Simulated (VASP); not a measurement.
The cell holds one SnTe (rock salt) (110) slab, with vacuum along c, ions free to move until forces fall under 0.03 eV/Å, no reconstruction beyond this cell, dipole correction on. Ionisation potential and electron affinity count from the cell's own band edges, surface states included. The edges are read on the k-mesh below, which skips the zone boundary, where the band edges of rock-salt SnTe (at L) project. The film's true ionisation potential at this level may therefore be lower, and its electron affinity higher, than the mesh gives.

```yaml
crystal:
  lattice:
    - [4.52955, 0.00000, 0.00000]
    - [0.00000, 6.40575, 0.00000]
    - [0.00000, 0.00000, 28.79218]
  atoms:
    - { symbol: Sn, position: [0.00000, 0.00000, 0.30906] }
    - { symbol: Sn, position: [0.50000, 0.50000, 0.36852] }
    - { symbol: Sn, position: [0.00000, 0.00000, 0.46960] }
    - { symbol: Sn, position: [0.50000, 0.50000, 0.53040] }
    - { symbol: Sn, position: [0.00000, 0.00000, 0.63148] }
    - { symbol: Sn, position: [0.50000, 0.50000, 0.69094] }
    - { symbol: Te, position: [0.50000, 0.00000, 0.37882] }
    - { symbol: Te, position: [0.00000, 0.50000, 0.29864] }
    - { symbol: Te, position: [0.50000, 0.00000, 0.54052] }
    - { symbol: Te, position: [0.00000, 0.50000, 0.45948] }
    - { symbol: Te, position: [0.50000, 0.00000, 0.70136] }
    - { symbol: Te, position: [0.00000, 0.50000, 0.62118] }
```

Computed with PBE GGA, VASP's PBE PAW potentials (set 64) (plane waves; VASP 6.6.1). Settings: 400 eV cut-off, 5×3×1 Γ-centred mesh, Gaussian smearing of 0.050 eV, potentials Sn_d Te.

Slab and bulk use different k-meshes, so the surface energy is good to a few per cent at best. The six layers have relaxed into three pairs, through the middle of the slab too. The surface energy, counted against undistorted rock salt, therefore includes the energy of this distortion, and all three values belong to this thin, distorted film rather than to the face of a thick rock-salt crystal.

**Question.** Predict its surface energy, ionisation potential, electron affinity.

**Answer.** 
The surface energy is 0.17 J/m², the ionisation potential comes out as 4.65 eV and the electron affinity is 4.02 eV.

The cell is a thin slab with vacuum, built from SnTe (rock salt, which distorts at low temperature): (110) face.
